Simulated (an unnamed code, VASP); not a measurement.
**Al7In11N18 (random alloy of the wurtzite AlN-InN line, x = 0.6111) in two plane-wave programs**

One calculation is typed for both programs; each brings its own data sets. How far apart do they land? Of the first pair: The structure shown is the start of the unnamed-code relaxation below; VASP solves that cell, so the two are compared at the walk's first step.

Calculated with the unnamed code; plane waves, with VASP 6.6.1 beside it; PBE.

**1. Set-up**

The cell holds 72 atoms: 14 Al, 36 N and 22 In. Cell: a = 10.234 Å, b = 10.234 Å, c = 11.002 Å, α = 90.0°, β = 90.0°, γ = 120.0°. It derives from AlN (wurtzite AlN-InN), repeated 3×3×2. Wurtzite AlN-InN: 72 atoms, 22 of 36 Al sites given to In at random, cell and internal coordinates interpolated linearly between the end members (Vegard's rule); (so at first; earlier steps may have moved the atoms), displaced by a Gaussian of 0.02 A. Lattice constants are starting values near those of PBE.

As a file:

```xyz
72
Lattice="10.2338 0.0000 0.0000 -5.1169 8.8627 0.0000 0.0000 0.0000 11.0025" Properties=species:S:1:pos:R:3 pbc="T T T"
Al   -5.0844    8.8505   10.9919
Al   -1.7195    4.9158    2.7369
Al   -3.4089    5.9208    0.0061
Al    6.8074    5.9335    5.5115
Al    1.6988    2.9551   10.9901
Al    1.7136    4.9356    2.7287
Al    1.7127    4.8974    8.2511
Al    6.8162    1.9208    2.7714
Al    6.8275    1.9635    8.2618
Al    5.1607    2.9163   10.9895
Al    5.1178    4.9191    2.7773
Al    5.0914    2.9605    5.5113
Al    3.4493    5.9306    0.0132
Al    3.4047    7.8511    8.2742
N    -0.0215    1.9868    0.6169
N    -0.0050    0.0292    3.3724
N    -0.0220    1.9660    6.1465
N     0.0229    0.0180    8.9248
N    -1.7243    4.9184    0.6735
N     8.5112    2.9408    3.4133
N    -1.6908    4.9199    6.1464
N     8.5154    2.9580    8.9568
N    -3.4183    7.8551    0.6559
N    -3.3926    5.9142    3.4312
N    -3.4172    7.8877    6.1626
N     6.7945    5.8796    8.9047
N     3.3708    1.9634    0.6795
N     3.4072    0.0037    3.4218
N     3.4188    1.9719    6.1867
N     3.3984    0.0085    8.9163
N     1.7195    4.9148    0.6874
N     1.7090    2.9690    3.3945
N     1.7120    4.9407    6.1470
N     1.6733    2.9766    8.9229
N     0.0393    7.8408    0.6877
N     0.0173    5.9049    3.4014
N    -0.0125    7.8883    6.1413
N    -0.0021    5.9259    8.9297
N     6.8349    1.9742    0.6765
N     6.8662    0.0089    3.4115
N     6.8000    1.9592    6.1442
N     6.8190    0.0198    8.9191
N     5.1349    4.9743    0.6579
N     5.1111    2.9678    3.4071
N     5.1427    4.9215    6.1518
N     5.1154    2.9774    8.9221
N     3.3787    7.8900    0.6713
N     3.4277    5.8972    3.4526
N     3.3934    7.8555    6.2033
N     3.3994    5.8838    8.9323
In    0.0349    1.9542    2.7570
In    5.1105    8.8550    5.5239
In    0.0008    1.9812    8.2299
In   -1.6876    2.9406   11.0001
In    8.5058    2.9589    5.5345
In   -1.7206    4.9575    8.2529
In   -3.4155    7.8897    2.7675
In   -3.3886    7.9084    8.2956
In    3.4144    0.0175    0.0063
In    3.4158    1.9847    2.7462
In    3.4153    0.0024    5.4878
In    3.4353    1.9732    8.2444
In    1.7003    2.9549    5.4737
In   -0.0005    5.8930    0.0255
In    0.0326    7.8847    2.7266
In   -0.0246    5.9195    5.5171
In    0.0160    7.8788    8.2481
In    6.8331    0.0027    0.0015
In    1.7029    8.8603    5.5016
In    5.1281    4.9285    8.2575
In    3.4274    7.8989    2.7426
In    3.3847    5.8732    5.4682
```

**2. The unnamed code: relaxation, PBE**

The unnamed code runs on its default PAW (the set named soft_2) files.

The two programs are compared at the cell with which this relaxation starts, whose forces are those of its first step.

The input, input.yaml:

```yaml
crystal:
  lattice:
    - [10.23375, 0.0, 0.0]
    - [-5.11688, 8.86269, 0.0]
    - [0.0, 0.0, 11.0025]
  atoms:
    - { symbol: Al, position: [0.00248, 0.99862, 0.99904] }
    - { symbol: "N", position: [0.10999, 0.22418, 0.05607] }
    - { symbol: In, position: [0.11366, 0.2205, 0.25058] }
    - { symbol: "N", position: [0.00116, 0.0033, 0.30651] }
    - { symbol: In, position: [0.99894, 0.99913, 0.50206] }
    - { symbol: "N", position: [0.10877, 0.22183, 0.55865] }
    - { symbol: In, position: [0.11185, 0.22354, 0.748] }
    - { symbol: "N", position: [0.00325, 0.00203, 0.81116] }
    - { symbol: In, position: [0.00099, 0.33179, 0.99978] }
    - { symbol: "N", position: [0.10898, 0.55495, 0.06121] }
    - { symbol: Al, position: [0.10931, 0.55466, 0.24875] }
    - { symbol: "N", position: [0.99759, 0.33182, 0.31023] }
    - { symbol: In, position: [0.99808, 0.33386, 0.50302] }
    - { symbol: "N", position: [0.11234, 0.55512, 0.55864] }
    - { symbol: In, position: [0.11156, 0.55937, 0.75009] }
    - { symbol: "N", position: [0.99897, 0.33376, 0.81407] }
    - { symbol: Al, position: [0.00093, 0.66806, 0.00055] }
    - { symbol: "N", position: [0.10913, 0.88631, 0.05961] }
    - { symbol: In, position: [0.11136, 0.89021, 0.25153] }
    - { symbol: "N", position: [0.00214, 0.66731, 0.31186] }
    - { symbol: Al, position: [0.99994, 0.66949, 0.50093] }
    - { symbol: "N", position: [0.11108, 0.88999, 0.56011] }
    - { symbol: In, position: [0.11504, 0.89232, 0.75397] }
    - { symbol: "N", position: [0.99564, 0.66341, 0.80933] }
    - { symbol: In, position: [0.33463, 0.00198, 0.00057] }
    - { symbol: "N", position: [0.44015, 0.22153, 0.06176] }
    - { symbol: In, position: [0.44575, 0.22394, 0.2496] }
    - { symbol: "N", position: [0.33315, 0.00042, 0.311] }
    - { symbol: In, position: [0.33386, 0.00027, 0.49878] }
    - { symbol: "N", position: [0.44532, 0.2225, 0.5623] }
    - { symbol: In, position: [0.447, 0.22264, 0.74932] }
    - { symbol: "N", position: [0.33256, 0.00096, 0.81039] }
    - { symbol: Al, position: [0.33271, 0.33343, 0.99887] }
    - { symbol: "N", position: [0.4453, 0.55455, 0.06248] }
    - { symbol: Al, position: [0.4459, 0.5569, 0.24801] }
    - { symbol: "N", position: [0.3345, 0.335, 0.30852] }
    - { symbol: In, position: [0.33285, 0.33341, 0.4975] }
    - { symbol: "N", position: [0.44602, 0.55747, 0.55869] }
    - { symbol: Al, position: [0.44365, 0.55259, 0.74993] }
    - { symbol: "N", position: [0.33144, 0.33586, 0.81099] }
    - { symbol: In, position: [0.33241, 0.66492, 0.00232] }
    - { symbol: "N", position: [0.44619, 0.8847, 0.0625] }
    - { symbol: In, position: [0.44801, 0.88965, 0.24782] }
    - { symbol: "N", position: [0.33482, 0.66626, 0.30915] }
    - { symbol: In, position: [0.33155, 0.66791, 0.50144] }
    - { symbol: "N", position: [0.44381, 0.89006, 0.55817] }
    - { symbol: In, position: [0.44606, 0.88899, 0.74966] }
    - { symbol: "N", position: [0.33411, 0.66863, 0.81161] }
    - { symbol: In, position: [0.66786, 0.00031, 0.00014] }
    - { symbol: "N", position: [0.77925, 0.22275, 0.06149] }
    - { symbol: Al, position: [0.77442, 0.21673, 0.25189] }
    - { symbol: "N", position: [0.67144, 0.001, 0.31007] }
    - { symbol: In, position: [0.66627, 0.99973, 0.50003] }
    - { symbol: "N", position: [0.775, 0.22106, 0.55844] }
    - { symbol: Al, position: [0.77793, 0.22155, 0.7509] }
    - { symbol: "N", position: [0.66744, 0.00223, 0.81064] }
    - { symbol: Al, position: [0.66881, 0.32905, 0.99882] }
    - { symbol: "N", position: [0.78239, 0.56126, 0.0598] }
    - { symbol: Al, position: [0.77761, 0.55504, 0.25242] }
    - { symbol: "N", position: [0.66687, 0.33487, 0.30967] }
    - { symbol: Al, position: [0.66453, 0.33404, 0.50091] }
    - { symbol: "N", position: [0.78018, 0.55531, 0.55913] }
    - { symbol: In, position: [0.77915, 0.5561, 0.75051] }
    - { symbol: "N", position: [0.66783, 0.33595, 0.81092] }
    - { symbol: Al, position: [0.67164, 0.66917, 0.0012] }
    - { symbol: "N", position: [0.77528, 0.89025, 0.06101] }
    - { symbol: In, position: [0.78054, 0.89125, 0.24927] }
    - { symbol: "N", position: [0.66764, 0.6654, 0.3138] }
    - { symbol: In, position: [0.66208, 0.66269, 0.497] }
    - { symbol: "N", position: [0.77477, 0.88636, 0.56381] }
    - { symbol: Al, position: [0.77562, 0.88586, 0.75203] }
    - { symbol: "N", position: [0.66412, 0.66388, 0.81184] }
kpoints:
  mp_grid: { grid: [2, 2, 2] }
hamiltonian:
  xc: pbe
scf:
  occupations: { method: fermi_dirac, width: 0.025 }
output:
  forces: true
relax:
  f_tol: 0.04
  max_steps: 150
  cell: {}
```

The run is started by

```
> dft run input.yaml --threads 4 --pin off --max-ram 8192MiB --backend cpu --events-out ev --progress --plain --runs-dir out
```

Numbers of over 12 decimals in the logs are rounded to 6 here.

Log:

```text
Engine: dft, aarch64-unknown-linux-gnu
Pseudopotentials: kind: paw
Pseudopotential: Al, paw, valence charge 3, recommended cutoff 420 eV (normal), Al.paw
Pseudopotential: N, paw, valence charge 5, recommended cutoff 420 eV (normal), N.paw
Pseudopotential: In, paw, valence charge 13, recommended cutoff 420 eV (normal), In.paw
Functional definition: PBE
  parameter kappa = 0.804
  parameter beta = 0.066725
  exchange = pbe_x(kappa = kappa, mu = beta*pi^2/3)
  correlation = pbe_c(beta = beta)
Crystal: 72 atoms, lattice volume = 997.911 Å³
Basis set: ecut = 420 eV, 19465 PW (Γ), exchange–correlation on 144×144×150 points (8 copies of the dense FFT grid, shifted against one another)
Bands: 326, of which v1, the nominal top of the filled ones, is band 254 counted from 1 (253 counted from 0)
Symmetry: 1 space group operations
Space group: P1 (ITA 1), of the structure as read, at distance tolerance 1.0e-4 Å
k-points: 8
Non-local potential: Al, projectors of the file, l = 0: 2, l = 1: 2, l = 2: 1
Non-local potential: N, projectors of the file, l = 0: 2, l = 1: 2, l = 2: 1
Non-local potential: In, projectors of the file, l = 0: 2, l = 1: 2, l = 2: 2, l = 3: 2
PAW form: soft (Blöchl's): semilocal exchange-correlation on the pseudo side does not see the compensation charge
PAW one-centre angular grid: Al, 110 points (default); XC on 64 Gauss nodes
PAW one-centre angular grid: N, 110 points (default); XC on 64 Gauss nodes
PAW one-centre angular grid: In, 590 points (default); XC on 64 Gauss nodes
Initial density: superposition of atomic densities (neutral atoms: chi_scale 0, normalization atom), corrected by the library's trained network
Initial wavefunctions: pseudopotential atomic-orbital guess
Functional: x = pbe(κ = 0.804, μ = 0.219515), c = pbe(β = 0.066725)
SCF iter   1: F=—  HF=-144518.162179 eV  |F-HF|=—  |Δ(HF+E_count)|=         —  Δρ=1.96e-3  dr2=5.22e-2  ethr=1.77e-3  ⟨swp⟩=6.0  Hψ=10107  notcnv=0  defer=102
preconditioner: auto → Resta (q_TF=auto, 2.438 Å⁻¹)  ε∞=4.4  [insulator: Δε(μ)=0.748 eV  Ē_g=14.421 eV  σ=0.025 eV  W_gap=1.00  n_scr=236 (ndim 8)  ℏωp=26.5 eV  f_vac=0.000  D(μ)=0.00/eV (n_scr^D=0)  ε∞_Penn≈4.4]
SCF iter   2: F=—  HF=-144518.167132 eV  |F-HF|=—  |Δ(HF+E_count)|=   4.95e-3  Δρ=8.64e-4  dr2=1.16e-2  ethr=1.03e-5  ⟨swp⟩=2.2  Hψ=5031  notcnv=0  defer=506
SCF iter   3: F=—  HF=-144518.167050 eV  |F-HF|=—  |Δ(HF+E_count)|=   8.20e-5  Δρ=1.88e-4  dr2=6.28e-4  ethr=2.29e-6  ⟨swp⟩=2.0  Hψ=2939  notcnv=0  defer=506
SCF iter   4: F=—  HF=-144518.167002 eV  |F-HF|=—  |Δ(HF+E_count)|=   4.87e-5  Δρ=5.56e-5  dr2=5.12e-5  ethr=1.24e-7  ⟨swp⟩=2.0  Hψ=2939  notcnv=0  defer=506
SCF iter   5: F=—  HF=-144518.165731 eV  |F-HF|=—  |Δ(HF+E_count)|=   1.27e-3  Δρ=2.09e-5  dr2=4.57e-6  ethr=1.01e-8  ⟨swp⟩=2.0  Hψ=4107  notcnv=0  defer=506
SCF iter   6: F=—  HF=-144518.165733 eV  |F-HF|=—  |Δ(HF+E_count)|=   1.37e-6  Δρ=4.20e-6  dr2=2.10e-7  ethr=9.00e-10  ⟨swp⟩=2.0  Hψ=3034  notcnv=0  defer=510
SCF iter   7: F=-144518.165733 eV  HF=-144518.165733 eV  |F-HF|=7.22e-9  |Δ(HF+E_count)|=   8.10e-8  Δρ=1.33e-6  dr2=1.81e-8  ethr=1.97e-11  ⟨swp⟩=4.0  Hψ=7417  notcnv=0
SCF 1 converged in 7 iterations: F = -144518.165733 eV  dr2 = 1.81e-8
  greatest PAW one-centre occupation: 0.984 electrons in one spin orbital (limit 2), on the In atom at site 8 (counted from 0), in its partial waves of l = 2
relax step   1: F+E_penalty+E_count = -144518.16573269 eV  Δ(F+E_penalty+E_count) = +0.000e0 eV  max|allowed force component| = 3.389e0 eV/Å  Δτ_max = 0.0000 Å  P = +3.483 GPa  Ω = 997.911 Å³  (7 SCF iters, dr2 threshold 1.00e-7 eV, accepted)
Crystal: 72 atoms, lattice volume = 1016.027 Å³
Basis set: ecut = 420 eV, 19845 PW (Γ), exchange–correlation on 144×144×150 points (8 copies of the dense FFT grid, shifted against one another)
Initial density: handed on by an earlier stage of this run
Initial wavefunctions: those handed on with the density
iter 1 solved again at ethr=6.05e-4 eV; its pass at ethr=3.10e-3 eV (dr2=3.07e0 eV) is discarded
SCF iter   1: F=—  HF=-144529.270922 eV  |F-HF|=—  |Δ(HF+E_count)|=         —  Δρ=1.53e-2  dr2=3.10e0  ethr=6.05e-4  ⟨swp⟩=4.2  Hψ=12572  notcnv=0
preconditioner: auto → Resta (q_TF=auto, 2.431 Å⁻¹)  ε∞=4.4  [insulator: Δε(μ)=0.666 eV  Ē_g=14.287 eV  σ=0.025 eV  W_gap=1.00  n_scr=236 (ndim 8)  ℏωp=26.3 eV  f_vac=0.002  D(μ)=0.00/eV (n_scr^D=0)  ε∞_Penn≈4.4]
SCF iter   2: F=—  HF=-144528.643430 eV  |F-HF|=—  |Δ(HF+E_count)|=   6.27e-1  Δρ=7.28e-3  dr2=7.49e-1  ethr=6.05e-4  ⟨swp⟩=4.5  Hψ=3849  notcnv=0  defer=1
SCF iter   3: F=—  HF=-144528.478909 eV  |F-HF|=—  |Δ(HF+E_count)|=   1.65e-1  Δρ=1.04e-3  dr2=1.21e-2  ethr=1.47e-4  ⟨swp⟩=4.4  Hψ=4908  notcnv=0  defer=70
SCF iter   4: F=—  HF=-144528.479586 eV  |F-HF|=—  |Δ(HF+E_count)|=   6.78e-4  Δρ=2.40e-4  dr2=9.72e-4  ethr=2.38e-6  ⟨swp⟩=2.5  Hψ=4127  notcnv=0  defer=90
[...]
atom  32  N     -0.00093228     0.00079054    -0.00498471
  atom  33  Al     0.00286153     0.00084399     0.00028147
  atom  34  N      0.00021569    -0.00058147     0.00008380
  atom  35  Al    -0.00001579    -0.00039263     0.00175314
  atom  36  N      0.00154227     0.00082352     0.00076109
  atom  37  In    -0.00086668     0.00288420    -0.00269793
  atom  38  N     -0.00026520    -0.00196381    -0.00018258
  atom  39  Al    -0.00122035     0.00529818    -0.00045031
  atom  40  N      0.00037575    -0.00313689    -0.00131041
  atom  41  In    -0.00186210     0.00088833     0.00137526
  atom  42  N     -0.00040507     0.00030179     0.00039626
  atom  43  In     0.00020055     0.00085716     0.00074184
  atom  44  N     -0.00118578     0.00031571     0.00148798
  atom  45  In     0.00208668     0.00017039    -0.00066408
  atom  46  N     -0.00179118     0.00102539    -0.00371583
  atom  47  In     0.00120112    -0.00110132     0.00046425
  atom  48  N     -0.00091342     0.00089598     0.00019091
  atom  49  In     0.00024242     0.00001785     0.00054217
  atom  50  N      0.00169536    -0.00090252     0.00121721
  atom  51  Al    -0.00119799     0.00085054    -0.00238063
  atom  52  N     -0.00099854    -0.00065278     0.00018452
  atom  53  In     0.00050992    -0.00244155     0.00344000
  atom  54  N      0.00111458     0.00115100    -0.00165471
  atom  55  Al    -0.00011800     0.00242317     0.00067253
[...]
atom  65  Al     0.00025909     0.00021865    -0.00154346
  atom  66  N     -0.00066274     0.00091329     0.00156859
  atom  67  In     0.00059372     0.00077940     0.00234650
  atom  68  N     -0.00162833    -0.00134012     0.00134293
  atom  69  In    -0.00286894     0.00225442    -0.00250768
  atom  70  N      0.00095050     0.00050501    -0.00330171
  atom  71  Al    -0.00195779    -0.00266776     0.00528293
  atom  72  N      0.00180824    -0.00011112     0.00009734
  max |Σ_I F_I| component: 5.40e-5 eV/Å
--- Stress (GPa, compression-positive) ---
       -0.013106      -0.002559      -0.006481
       -0.002563      -0.009362       0.004804
       -0.006485       0.004807      -0.006404
  P = ⅓ Tr σ = -0.0096 GPa (-0.096 kbar)
--- Relaxed structure (5 steps of the walk, 5 accepted, 1 SCFs on fresh bases) ---
  F+E_penalty+E_count = -144530.79776976 eV   max|allowed force component| = 5.838e-3 eV/Å   (the final SCF, on the basis selected at the relaxed cell)
  cell:  # Å, volume = 988.0743 Å³
    - [10.196993, 0.000320134, -0.00844528]
    - [-5.098224, 8.837711, 0.011362]
    - [-0.00907968, 0.00886313, 10.964036]
  atoms:
    - { symbol: Al, position: [-0.0054314, 0.990950, 0.993967] }
    - { symbol: N, position: [0.123216, 0.211249, 0.039551] }
    - { symbol: In, position: [0.113350, 0.227540, 0.240290] }
    - { symbol: N, position: [-0.00182656, 0.00149072, 0.310530] }
    - { symbol: In, position: [0.995497, 0.994137, 0.505351] }
    - { symbol: N, position: [0.112360, 0.224484, 0.563988] }
    - { symbol: In, position: [0.111639, 0.222421, 0.762928] }
    - { symbol: N, position: [-0.022372, -0.013203, 0.820261] }
    - { symbol: In, position: [-0.00582507, 0.336948, 1.005082] }
    - { symbol: N, position: [0.098073, 0.569363, 0.074232] }
    - { symbol: Al, position: [0.102545, 0.553013, 0.248149] }
    - { symbol: N, position: [0.990753, 0.343318, 0.294078] }
    - { symbol: In, position: [0.992416, 0.334554, 0.495541] }
    - { symbol: N, position: [0.101441, 0.565961, 0.551682] }
    - { symbol: In, position: [0.107810, 0.554536, 0.748617] }
    - { symbol: N, position: [0.978970, 0.324220, 0.808481] }
    - { symbol: Al, position: [-0.011179, 0.663805, 0.00753135] }
    - { symbol: N, position: [0.086284, 0.876700, 0.047915] }
    - { symbol: In, position: [0.100806, 0.876843, 0.245913] }
    - { symbol: N, position: [-0.013724, 0.644273, 0.313228] }
    - { symbol: Al, position: [0.992875, 0.656956, 0.491629] }
    - { symbol: N, position: [0.095641, 0.859469, 0.552889] }
    - { symbol: In, position: [0.098383, 0.878228, 0.751961] }
    - { symbol: N, position: [0.995863, 0.660003, 0.835332] }
    - { symbol: In, position: [0.327502, 0.00595398, -0.000114461] }
    - { symbol: N, position: [0.459146, 0.247275, 0.046545] }
    - { symbol: In, position: [0.459775, 0.236880, 0.246093] }
    - { symbol: N, position: [0.331951, 0.00433975, 0.302882] }
    - { symbol: In, position: [0.331346, 0.00154346, 0.500325] }
    - { symbol: N, position: [0.472401, 0.237674, 0.552875] }
    - { symbol: In, position: [0.457448, 0.234270, 0.752784] }
    - { symbol: N, position: [0.331353, 0.00105767, 0.802938] }
    - { symbol: Al, position: [0.344571, 0.340776, 0.998001] }
    - { symbol: N, position: [0.457460, 0.546679, 0.064785] }
    - { symbol: Al, position: [0.446923, 0.552012, 0.240343] }
    - { symbol: N, position: [0.343821, 0.354369, 0.303179] }
    - { symbol: In, position: [0.340817, 0.339679, 0.499859] }
    - { symbol: N, position: [0.448414, 0.557312, 0.585167] }
    - { symbol: Al, position: [0.450603, 0.560023, 0.759719] }
    - { symbol: N, position: [0.348934, 0.357213, 0.823350] }
    - { symbol: In, position: [0.329897, 0.658022, 0.00620358] }
    - { symbol: N, position: [0.446224, 0.891461, 0.054725] }
    - { symbol: In, position: [0.447728, 0.887330, 0.250764] }
    - { symbol: N, position: [0.322439, 0.641275, 0.291453] }
    - { symbol: In, position: [0.331228, 0.657555, 0.493683] }
    - { symbol: N, position: [0.444558, 0.884948, 0.553826] }
    - { symbol: In, position: [0.451041, 0.886341, 0.750493] }
    - { symbol: N, position: [0.339569, 0.653493, 0.809115] }
    - { symbol: In, position: [0.676346, 0.010006, -0.00355122] }
[...]
- { symbol: Al, position: [0.780241, 0.234781, 0.249700] }
[...]
- { symbol: In, position: [0.675869, 1.009856, 0.505569] }
[...]
- { symbol: Al, position: [0.777420, 0.224076, 0.751580] }
[...]
- { symbol: Al, position: [0.671236, 0.341763, 1.003713] }
    - { symbol: N, position: [0.775581, 0.554881, 0.064194] }
    - { symbol: Al, position: [0.777980, 0.549134, 0.248078] }
    - { symbol: N, position: [0.690528, 0.346612, 0.318534] }
    - { symbol: Al, position: [0.677892, 0.339923, 0.497810] }
    - { symbol: N, position: [0.789627, 0.545314, 0.553611] }
    - { symbol: In, position: [0.774810, 0.552822, 0.754681] }
    - { symbol: N, position: [0.681861, 0.324187, 0.829507] }
    - { symbol: Al, position: [0.668161, 0.662010, 0.00145527] }
    - { symbol: N, position: [0.784984, 0.876978, 0.046100] }
    - { symbol: In, position: [0.772740, 0.883163, 0.242664] }
    - { symbol: N, position: [0.656064, 0.643415, 0.298793] }
    - { symbol: In, position: [0.668354, 0.660727, 0.500628] }
    - { symbol: N, position: [0.773658, 0.882416, 0.583965] }
    - { symbol: Al, position: [0.773726, 0.886595, 0.759596] }
    - { symbol: N, position: [0.657616, 0.674845, 0.822026] }
```

It took 6.4 min on 4 threads of Arm Neoverse V1, shared host; peak memory 6.4 GiB.

Reading the cycles: dr2 is the Hartree energy of the density residual (eV), the measure of convergence; HF is the Harris–Foulkes estimate of the energy, which meets the free energy F at convergence.

(Continued in part 2 of 2.)

[Lines on the potential files, build, host, timing and source positions are cut from VASP's logs without a mark.]

[Logs are printed without paths, hosts, clocks, repeated set-up lines and the standing remarks that a program may print on its own settings, such as how far it seeks lower states.]

[Hosts, paths, dates, database ids (printed as entryN), source tags and the programs' standing remarks are cut or masked in the printed files.]

[VASP runs that did not converge can be left out without a line of their own.]
